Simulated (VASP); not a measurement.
Write the native input for VASP 6.6.1 that does the following.

- Task: relaxation of cell and atoms
- Functional: PBE
- Potentials or basis: VASP PAW PBE potentials, release 64 (Ca_sv, Zr_sv, N)
- Cutoff: 520 eV
- k mesh: 3 × 3 × 3
- Occupations: gaussian, width 0.15 eV
- Spin: no spin polarisation
- Further INCAR settings: PREC = Normal; ALGO = Fast; EDIFF = 0.0001; IBRION = 2; EDIFFG = -0.08; NSW = 24; ISIF = 3

The structure of Ca3ZrN3 lies in POSCAR:

```
Ca3ZrN3
1.0
    4.5971892800      0.0000000000      0.0000000000
    0.0000000000      4.5971892800      0.0000000000
    0.0000000000      0.0000000000      4.5971892800
Ca Zr N
3 1 3
Direct
    0.5000000000      0.0000000000      0.5000000000
    0.5000000000      0.5000000000      0.0000000000
    0.0000000000      0.5000000000      0.5000000000
    0.5000000000      0.5000000000      0.5000000000
    0.0000000000      0.5000000000      0.0000000000
    0.0000000000      0.0000000000      0.5000000000
    0.5000000000      0.0000000000      0.0000000000
```

The cell was built by a generator and needn't be a form met in nature.

The input as run:

INCAR

```
SYSTEM = Ca3ZrN3
PREC = Normal ; ENCUT = 520
EDIFF = 1E-4 ; ISMEAR = 0
SIGMA = 0.15 ; LREAL = .False.
LASPH = .True. ; NELM = 60
ALGO = Fast ; ISIF = 3
LWAVE = .False. ; LCHARG = .False.
GGA = PE ; IBRION = 2
NSW = 24 ; EDIFFG = -0.08
```

KPOINTS

```
regular mesh
0
Gamma
  3 3 3
  0 0 0
```

Potentials or basis: VASP PAW PBE potentials, release 64 (Ca_sv, Zr_sv, N).

The run is started by

```sh
$ cat potpaw_PBE.64/Ca_sv/POTCAR potpaw_PBE.64/Zr_sv/POTCAR potpaw_PBE.64/N/POTCAR > POTCAR
$ mpirun -np 4 vasp_std > vasp.out
```

Results of the run:

```yaml
Relaxed_volume: 19.72 Å³/atom
Relaxed_cell: a = 5.168 Å, b = 5.168 Å, c = 5.168 Å, α = 90.00°, β = 90.00°, γ = 90.00°
Space_group_after_relaxing_to_0.05_Å: Pm-3m (No. 221)
Energy_gained_by_relaxing: 472.9 meV/atom
Ionic_steps: 3
Pressure_after_relaxing: -0.4 GPa
Band_gap_on_the_k_mesh: none (metal or under the smearing width)
```

Caveat: the k mesh is coarse (spacing up to 0.46 Å⁻¹), so the values aren't converged; the volume moved by over 15 % at a fixed basis, so the end points are rough.

Wall time 12 s on 4 MPI ranks on Intel(R) Xeon(R) 6975P-C (Granite Rapids), on a shared host, peak memory 0.11 GiB a rank.
